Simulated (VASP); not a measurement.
These are PBE GGA, VASP's PBE PAW potentials (set 64) (plane waves; VASP) values and carry that method's errors.

A VASP calculation is set up with these files.

**KPOINTS**
```
Automatic mesh
0
Gamma
9 7 1
0 0 0
```

File POSCAR:
```
VN(110) slab
26.5815970
  0.1096015035   0.0000000000   0.0000000000
  0.0000000000   0.1549999367   0.0000000000
  0.0000000000   0.0000000000   0.9999999875
V N
8 8
direct
  0.0000000000   0.0000000000   0.3161974207
  0.5000000000   0.5000000000   0.3542770040
  0.0000000000   0.0000000000   0.4220059137
  0.5000000000   0.5000000000   0.4676639711
  0.0000000000   0.0000000000   0.5323360289
  0.5000000000   0.5000000000   0.5779940863
  0.0000000000   0.0000000000   0.6457229960
  0.5000000000   0.5000000000   0.6838025793
  0.5000000000   0.0000000000   0.3632270296
  0.0000000000   0.5000000000   0.3047670980
  0.5000000000   0.0000000000   0.4748083916
  0.0000000000   0.5000000000   0.4140471222
  0.5000000000   0.0000000000   0.5859528778
  0.0000000000   0.5000000000   0.5251916084
  0.5000000000   0.0000000000   0.6952329020
  0.0000000000   0.5000000000   0.6367729704
```

INCAR:
```
LORBIT  =  11   ! lm-projected
LASPH  =  T   ! aspherical one-centre terms
LMAXMIX  =  4   ! l cut-off of mixed one-centre charges
DIPOL  =  0.5 0.5 0.5
ENCUT  =  450
LDIPOL  =  T
SYSTEM  =  VN(110) slab
ISMEAR  =  1
NELM  =  100   ! most electronic steps
GGA  =  PE   ! PBE
IDIPOL  =  3
EDIFF  =  1E-6   ! SCF stop (eV)
LWAVE  =  F
SIGMA  =  0.1
LREAL  =  F
PREC  =  Normal
LVHAR  =  T
ALGO  =  Normal
LCHARG  =  F
NELMIN  =  4
```

POTCAR, in this order: V_sv N (PBE.64 set). Program: vasp_std. Read from the step before: WAVECAR.

Output of the run:

### OSZICAR
```
       N       E                     dE             d eps       ncg     rms          rms(c)
DAV:   1    -0.151725509578E+03   -0.15173E+03   -0.33905E-03  4704   0.287E-01    0.333E-01
DAV:   2    -0.151796047736E+03   -0.70538E-01   -0.29958E-01  4704   0.271E+00    0.287E+00
DAV:   3    -0.151723776463E+03    0.72271E-01   -0.21984E-01  4704   0.213E+00    0.148E-01
DAV:   4    -0.151724349118E+03   -0.57266E-03   -0.43040E-03  4376   0.278E-01    0.774E-02
DAV:   5    -0.151724404615E+03   -0.55498E-04   -0.58562E-04  4608   0.134E-01    0.707E-02
DAV:   6    -0.151724381008E+03    0.23607E-04   -0.28291E-04  4560   0.807E-02    0.223E-02
DAV:   7    -0.151724377781E+03    0.32272E-05   -0.24999E-05  4192   0.248E-02    0.893E-03
DAV:   8    -0.151724377851E+03   -0.70850E-07   -0.49068E-06  3448   0.996E-03
   1 F= -.15172438E+03 E0= -.15172620E+03  d E =0.545827E-02
```

File OUTCAR:
```
------------------------ aborting loop because EDIFF is reached ----------------------------------------
  FORCE on cell =-STRESS in cart. coord.  units (eV):
  Direction    XX          YY          ZZ          XY          YZ          ZX
  --------------------------------------------------------------------------------------
  Total        1.8097410    -19.4914142     -1.2768986      0.0000000      0.0000000      0.0000000
  in kB        9.0873190    -97.8729544     -6.4117381      0.0000000      0.0000000      0.0000000
  external PRESSURE =     -31.7324578 kB  Pullay stress =       0.0000000 kB
  volume of cell :      319.07
      direct lattice vectors                 reciprocal lattice vectors
     2.913382997  0.000000000  0.000000000     0.343243577  0.000000000  0.000000000
     0.000000000  4.120145851  0.000000000     0.000000000  0.242709854  0.000000000
     0.000000000  0.000000000 26.581596667     0.000000000  0.000000000  0.037620013
 POSITION                                       TOTAL-FORCE (eV/Angst)
 -----------------------------------------------------------------------------------
      0.00000      0.00000      8.40503         0.000000      0.000000     -0.014346
      1.45669      2.06007      9.41725         0.000000      0.000000     -0.021976
      0.00000      0.00000     11.21759         0.000000      0.000000     -0.004650
      1.45669      2.06007     12.43126         0.000000      0.000000      0.005840
      0.00000      0.00000     14.15034         0.000000      0.000000     -0.005840
      1.45669      2.06007     15.36401         0.000000      0.000000      0.004650
      0.00000      0.00000     17.16435         0.000000      0.000000      0.021976
      1.45669      2.06007     18.17656         0.000000      0.000000      0.014346
      1.45669      0.00000      9.65515         0.000000      0.000000     -0.005140
      0.00000      2.06007      8.10120         0.000000      0.000000     -0.010857
      1.45669      0.00000     12.62117         0.000000      0.000000      0.000163
      0.00000      2.06007     11.00603         0.000000      0.000000     -0.007625
      1.45669      0.00000     15.57556         0.000000      0.000000      0.007625
      0.00000      2.06007     13.96043         0.000000      0.000000     -0.000163
      1.45669      0.00000     18.48040         0.000000      0.000000      0.010857
      0.00000      2.06007     16.92644         0.000000      0.000000      0.005140
 -----------------------------------------------------------------------------------
    total drift:                                0.000000      0.000000      0.000000
  FREE ENERGIE OF THE ION-ELECTRON SYSTEM (eV)
  ---------------------------------------------------
  free  energy   TOTEN  =      -151.7243778515 eV

  energy  without entropy=     -151.7298361227  energy(sigma->0) =     -151.72619728

 total charge

# of ion       s       p       d       tot
------------------------------------------
    1        2.249   6.242   3.217  11.708
    2        2.258   6.294   3.143  11.696
    3        2.237   6.271   3.152  11.659
    4        2.238   6.273   3.139  11.650
    5        2.238   6.273   3.139  11.650
    6        2.237   6.271   3.152  11.659
    7        2.258   6.294   3.143  11.696
    8        2.249   6.242   3.217  11.708
    9        1.260   2.497   0.000   3.757
   10        1.274   2.374   0.000   3.649
   11        1.252   2.491   0.000   3.743
   12        1.252   2.479   0.000   3.731
   13        1.252   2.479   0.000   3.731
   14        1.252   2.491   0.000   3.743
   15        1.274   2.374   0.000   3.649
   16        1.260   2.497   0.000   3.757
--------------------------------------------------
tot         28.040  69.842  25.302 123.184
```
(Selected blocks of OUTCAR.)

**OUTCAR**
```
 val. band max:        2.8788238637   @ k =   0.4444   0.0000   0.0000

 cond. band min:       2.8973226658   @ k =   0.0000   0.2857   0.0000


 Fermi energy:         2.8789372081

 k-point     1 :       0.0000    0.0000    0.0000
  band No.  band energies     occupation
      1     -62.4019      2.00000
      2     -62.3781      2.00000
      3     -62.3173      2.00000
      4     -62.3132      2.00000
      5     -62.3036      2.00000
      6     -62.3030      2.00000
      7     -61.9627      2.00000
      8     -61.9627      2.00000
      9     -36.4034      2.00000
     10     -36.3636      2.00000
     11     -36.3538      2.00000
     12     -36.3393      2.00000
     13     -36.2926      2.00000
     14     -36.2661      2.00000
     15     -36.2423      2.00000
     16     -36.2323      2.00000
     17     -36.2304      2.00000
     18     -36.2301      2.00000
     19     -36.1956      2.00000
     20     -36.1347      2.00000
     21     -36.1084      2.00000
     22     -36.1028      2.00000
     23     -36.0772      2.00000
     24     -36.0731      2.00000
     25     -36.0460      2.00000
     26     -35.9999      2.00000
     27     -35.8724      2.00000
     28     -35.8705      2.00000
     29     -35.7347      2.00000
     30     -35.7347      2.00000
     31     -35.7272      2.00000
     32     -35.7271      2.00000
     33     -14.6816      2.00000
     34     -14.2199      2.00000
     35     -13.5770      2.00000
     36     -12.9151      2.00000
     37     -12.6942      2.00000
     38     -12.6592      2.00000
     39     -11.8833      2.00000
     40     -11.8545      2.00000
     41      -4.5653      2.00000
     42      -3.9180      2.00000
     43      -3.7753      2.00000
     44      -3.6054      2.00000
     45      -3.6012      2.00000
     46      -3.4871      2.00000
     47      -2.7975      2.00000
     48      -2.7964      2.00000
     49      -2.4875      2.00000
     50      -2.4351      2.00000
     51      -2.0826      2.00000
...
```

At this cut-off the stress carries a Pulay error, which pulls relaxed volumes low.

The cell is a thin slab with vacuum, built from VN (rock salt, which distorts at low temperature): (110) face. The run is not spin-polarised, so no magnetic state was tried.
